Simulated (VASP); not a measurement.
# CH in VASP: single point with PBE

Aim: the single point of CH with PBE.

All numbers are computed with VASP 6.6.1; they aren't measurements. Logs are shortened: lines on timing, memory, paths and dates and some standing lists are left out, and cuts for length are marked.

### 1 The cell of the first run

The cell holds a cluster in a box, 2 atoms: a = 10.000 Å, b = 10.000 Å, c = 10.000 Å, α = 90.00°, β = 90.00°, γ = 90.00°.

### 2 Single point, PBE, collinear spin, ferromagnetic start

INCAR reads:

```
SYSTEM = HC
PREC     = Accurate       ! precision mode
ENCUT    = 520            ! plane-wave cutoff, eV
EDIFF    = 1E-6           ! SCF threshold, eV
ISMEAR   = -1             ! smearing method
SIGMA    = 0.1            ! smearing width, eV
LREAL    = .FALSE.        ! projectors in reciprocal space
LASPH    = .TRUE.         ! aspherical terms in the spheres
NELM     = 200            ! most SCF steps
ALGO     = Normal         ! electronic algorithm
ISIF     = 2              ! what is computed and relaxed
LWAVE    = .FALSE.        ! write WAVECAR
LCHARG   = .TRUE.         ! write CHGCAR
ISPIN    = 2              ! spin polarisation
MAGMOM   = 1 0            ! initial moments
LORBIT   = 11             ! projections on sites
GGA      = PE             ! functional
LELF     = .TRUE.         ! ELF
LVHAR    = .TRUE.       
NBANDS   = 14             ! bands
GGA_COMPAT= .FALSE.
```

KPOINTS reads:

```
regular mesh
0
G
  1 1 1
  0 0 0
```

POSCAR reads:

```
HC
1.0
   10.0000000000      0.0000000000      0.0000000000
    0.0000000000     10.0000000000      0.0000000000
    0.0000000000      0.0000000000     10.0000000000
C H
1 1
Direct
    0.0000000000      0.0000000000      0.0000000000
    0.0000000000      0.0000000000      0.1130000000
```

Potentials or basis: VASP PAW PBE potentials, release 64 (C, H).

Run with:

```bash
cat potpaw_PBE.64/C/POTCAR potpaw_PBE.64/H/POTCAR > POTCAR
mpirun -np 1 vasp_gam > vasp.out
```

OUTCAR:

```text
SYSTEM = HC
   PREC = Accurate
   ENCUT = 520
   EDIFF = 1E-6
   ISMEAR = -1
   LREAL = .FALSE.
   LASPH = .TRUE.
   NELM = 200
   ISIF = 2
   ISPIN = 2
   LORBIT = 11
   GGA = PE

 ion  position               nearest neighbor table
   1  0.000  0.000  0.000-   2 1.13
   2  0.000  0.000  0.113-   1 1.13

  LATTYP: Found a simple cubic cell.
 ALAT       =    10.0000000000

  Lattice vectors:

 A1 = (  10.0000000000,   0.0000000000,   0.0000000000)
 A2 = (   0.0000000000,  10.0000000000,   0.0000000000)
 A3 = (   0.0000000000,   0.0000000000,  10.0000000000)

Analysis of symmetry for initial positions (statically):
=====================================================================
 Subroutine PRICEL returns:
 Original cell was already a primitive cell.

 Routine SETGRP: Setting up the symmetry group for a
 simple cubic supercell.

 Subroutine GETGRP returns: Found  8 space group operations
 (whereof  8 operations were pure point group operations)
 out of a pool of 48 trial point group operations.

The static configuration has the point symmetry C_4v.

Analysis of symmetry for dynamics (positions and initial velocities):
=====================================================================
 Subroutine PRICEL returns:
 Original cell was already a primitive cell.

 Routine SETGRP: Setting up the symmetry group for a
 simple cubic supercell.

 Subroutine GETGRP returns: Found  8 space group operations
 (whereof  8 operations were pure point group operations)
 out of a pool of 48 trial point group operations.

The dynamic configuration has the point symmetry C_4v.

Analysis of structural, dynamic, and magnetic symmetry:
=====================================================================
 Subroutine PRICEL returns:
 Original cell was already a primitive cell.

 Routine SETGRP: Setting up the symmetry group for a
 simple cubic supercell.

 Subroutine GETGRP returns: Found  8 space group operations
 (whereof  8 operations were pure point group operations)
 out of a pool of 48 trial point group operations.

The overall configuration has the point symmetry C_4v.

 Subroutine INISYM returns: Found  8 space group operations
 (whereof  8 operations are pure point group operations),
 and found     1 'primitive' translations

----------------------------------------------------------------------------------------

                                     Primitive cell

  volume of cell :    1000.0000

  direct lattice vectors                    reciprocal lattice vectors
    10.000000000  0.000000000  0.000000000     0.100000000  0.000000000  0.000000000
     0.000000000 10.000000000  0.000000000     0.000000000  0.100000000  0.000000000
     0.000000000  0.000000000 10.000000000     0.000000000  0.000000000  0.100000000

  length of vectors
    10.000000000 10.000000000 10.000000000     0.100000000  0.100000000  0.100000000

  position of ions in fractional coordinates (direct lattice)
     0.000000000  0.000000000  0.000000000
     0.000000000  0.000000000  0.113000000

  ion indices of the primitive-cell ions
   primitive index   ion index
                 1           1
                 2           2

----------------------------------------------------------------------------------------

 KPOINTS: regular mesh

Automatic generation of k-mesh.
 Grid dimensions read from file:
 generate k-points for:    1    1    1

 Generating k-lattice:

  Cartesian coordinates                     Fractional coordinates (reciprocal lattice)
     0.100000000  0.000000000  0.000000000     1.000000000  0.000000000  0.000000000
     0.000000000  0.100000000  0.000000000     0.000000000  1.000000000  0.000000000
     0.000000000  0.000000000  0.100000000     0.000000000  0.000000000  1.000000000

  Length of vectors
     0.100000000  0.100000000  0.100000000

  Shift w.r.t. Gamma in fractional coordinates (k-lattice)
     0.000000000  0.000000000  0.000000000

 Subroutine IBZKPT returns following result:
 ===========================================

 Found      1 irreducible k-points:

 Following reciprocal coordinates:
            Coordinates               Weight
  0.000000  0.000000  0.000000      1.000000
   k-points           NKPTS =      1   k-points in BZ     NKDIM =      1   number of bands    NBANDS=     14
   number of dos      NEDOS =    301   number of ions     NIONS =      2
   total plane-waves  NPLWV = 512000
   dimension x,y,z NGX =    80 NGY =   80 NGZ =   80
   dimension x,y,z NGXF=   160 NGYF=  160 NGZF=  160
   ions per type =               1   1
   NGX,Y,Z   is equivalent  to a cutoff of  13.30, 13.30, 13.30 a.u.
   NGXF,Y,Z  is equivalent  to a cutoff of  26.60, 26.60, 26.60 a.u.
 SYSTEM =  HC
   PREC   = accura    normal or accurate (medium, high low for compatibility)
   ISTART =      0    job   : 0-new  1-cont  2-samecut
   ICHARG =      2    charge: 1-file 2-atom 10-const
   ISPIN  =      2    spin polarized calculation?
   LNONCOLLINEAR =      F non collinear calculations
   LSORBIT =      F    spin-orbit coupling
   LASPH  =      T    aspherical Exc in radial PAW
   ENCUT  =  520.0 eV  38.22 Ry    6.18 a.u.  18.59 18.59 18.59*2*pi/ulx,y,z
   NELM   =    200;   NELMIN=  2; NELMDL= -5     # of ELM steps
   EDIFF  = 0.1E-05   stopping-criterion for ELM
   LREAL  =      F    real-space projection
   EDIFFG = 0.1E-04   stopping-criterion for IOM
   NSW    =      0    number of steps for IOM
   IBRION =     -1    ionic relax: 0-MD 1-quasi-New 2-CG
   NFREE  =      0    steps in history (QN), initial steepest desc. (CG)
   ISIF   =      2    stress and relaxation
   ISYM   =      2    0-nonsym 1-usesym 2-fastsym
   POTIM  = 0.5000    time-step for ionic-motion
   TEBEG  =    0.0;   TEEND  =   0.0 temperature during run
   PSTRESS=    0.0 pullay stress
   NELECT =       5.0000    total number of electrons
   NUPDOWN=      -1.0000    fix difference up-down
   EMIN   =  10.00;   EMAX   =-10.00  energy-range for DOS
   EFERMI =   0.00;   METHOD = LEGACY
   ISMEAR =    -1;   SIGMA  =   0.10  broadening in eV -4-tet -1-fermi 0-gaus
   EFERMI_NEDOS =   21; number of points for ismear=-14 and -15
   IALGO  =     38    algorithm
   IMIX   =      4    mixing-type and parameters
     AMIX     =   0.40;   BMIX     =  1.00
     AMIX_MAG =   1.60;   BMIX_MAG =  1.00
  volume/ion in A,a.u.               =     500.00      3374.17
  Fermi-wavevector in a.u.,A,eV,Ry     =   0.279940  0.529010  1.066239  0.078366
  Thomas-Fermi vector in A             =   1.128201
   LORBIT       =     11    0 simple, 1 ext, 2 COOP (PROOUT), +10 PAW based schemes
   GGA     = PE    functional components
   LHFCALC =     F    Hartree Fock is set to
   AEXX    =    0.0000 exact exchange contribution
   IVDW    =     0    specifies the selected vdW correction
   LEPSILON=     F    determine dielectric tensor
   LRPA    =     F    only Hartree local field effects (RPA)
 spin polarized calculation
  energy-cutoff  :      520.00
  volume of cell :     1000.00
 maximum number of plane-waves:     13481
 NGX is ok and might be reduce to    80
   NGX = 37   NGY = 37   NGZ = 37

 number of electron       5.0000001 magnetization       1.0000031

 Free energy of the ion-electron system (eV)
  ---------------------------------------------------
  ext. energy  EPLUGINS =         0.00000000
  ---------------------------------------------------
  free energy    TOTEN  =        -6.17658858 eV

  energy without entropy =       -6.03795682  energy(sigma->0) =       -6.10727270

 E-fermi :  -5.7525     XC(G=0):  -0.6046

 val. band max:       -5.7525205982   @ k =   0.0000   0.0000   0.0000
 cond. band min:      -3.9744834614   @ k =   0.0000   0.0000   0.0000
 fundamental gap:      1.7780371368
 Fermi energy:        -5.7525202930

 spin component 1

 k-point     1 :       0.0000    0.0000    0.0000
  band No.  band energies     occupation
      1     -16.1123      1.00000
      2      -7.6131      1.00000
      3      -5.7525      0.50000
      4      -5.7525      0.50000
      5      -0.5891      0.00000
      6       0.7513      0.00000
      7       1.0355      0.00000
      8       1.0355      0.00000
      9       1.1834      0.00000
     10       1.1936      0.00000
     11       1.2339      0.00000
     12       2.3000      0.00000
     13       2.3001      0.00000
     14       2.3462      0.00000
 Fermi energy:        -5.7525202930

 spin component 2

 k-point     1 :       0.0000    0.0000    0.0000
  band No.  band energies     occupation
      1     -14.9665      1.00000
      2      -7.0899      1.00000
      3      -3.9745      0.00000
      4      -3.9745      0.00000
      5      -0.3591      0.00000
      6       0.8639      0.00000
      7       1.3106      0.00000
      8       1.3298      0.00000
      9       1.3298      0.00000
     10       1.3755      0.00000
     11       1.3930      0.00000
     12       2.4377      0.00000
     13       2.4752      0.00000
     14       2.4752      0.00000

------------------------ aborting loop because EDIFF is reached ----------------------------------------

  FORCE on cell =-STRESS in cart. coord.  units (eV):
  Direction    XX          YY          ZZ          XY          YZ          ZX
  --------------------------------------------------------------------------------------
  -------------------------------------------------------------------------------------
  Total       -0.0192107     -0.0192107      0.1805161      0.0000000      0.0000000     -0.0000000
  in kB       -0.0307790     -0.0307790      0.2892188      0.0000000      0.0000000     -0.0000000
  external PRESSURE =       0.0758869 kB  Pullay stress =       0.0000000 kB

 VOLUME and BASIS-vectors are now :
 -----------------------------------------------------------------------------
  energy-cutoff  :      520.00
  volume of cell :     1000.00
      direct lattice vectors                 reciprocal lattice vectors
    10.000000000  0.000000000  0.000000000     0.100000000  0.000000000  0.000000000
     0.000000000 10.000000000  0.000000000     0.000000000  0.100000000  0.000000000
     0.000000000  0.000000000 10.000000000     0.000000000  0.000000000  0.100000000

 POSITION                                       TOTAL-FORCE (eV/Angst)
 -----------------------------------------------------------------------------------
      0.00000      0.00000      0.00000         0.000000      0.000000     -0.186905
      0.00000      0.00000      1.13000         0.000000      0.000000      0.186905
 -----------------------------------------------------------------------------------
    total drift:                                0.000000      0.000000      0.000053

  FREE ENERGIE OF THE ION-ELECTRON SYSTEM (eV)
  ---------------------------------------------------
  free  energy   TOTEN  =        -6.1765885783 eV

  energy  without entropy=       -6.0379568185  energy(sigma->0) =       -6.10727270

 total charge

# of ion       s       p       d       tot
------------------------------------------
    1        1.013   1.111   0.000   2.124
    2        0.632   0.041   0.000   0.673
--------------------------------------------------
tot          1.645   1.152   0.000   2.797

 magnetization (x)

# of ion       s       p       d       tot
------------------------------------------
    1        0.026   0.463   0.000   0.489
    2       -0.012   0.007   0.000  -0.004
--------------------------------------------------
tot          0.014   0.470   0.000   0.484
```

Run time: 3.1 min. Hardware: 1 thread of Intel Xeon 6975P-C, shared host; peak memory 1.3 GiB.

What came out:

* Free energy: -6.1766 eV
* Largest force: 0.187 eV/Å
* Gap between the frontier levels: zero (filled and empty bands touch)
* Net moment: 1.00 μB per cell
* Site moments: C +0.49; H -0.00 μB
* Valence electrons inside the program's atomic spheres: C 2.12; H 0.67

Forces in eV/Å, atoms in the order of the input:
```
C    0.000  0.000 -0.187
H    0.000  0.000  0.187
```

Levels at points of the mesh, in eV from the Fermi level:
Spin up:
| k point | band 1 | band 2 | band 3 | band 4 | band 5 |
| --- | --- | --- | --- | --- | --- |
| (0.00, 0.00, 0.00) | -10.36 | -1.86 | 0.00 | 0.00 | 5.16 |
Spin down:
```csv
k point,band 1,band 2,band 3,band 4,band 5,band 6
"(0.00, 0.00, 0.00)",-9.21,-1.34,1.78,1.78,5.39,6.62
```
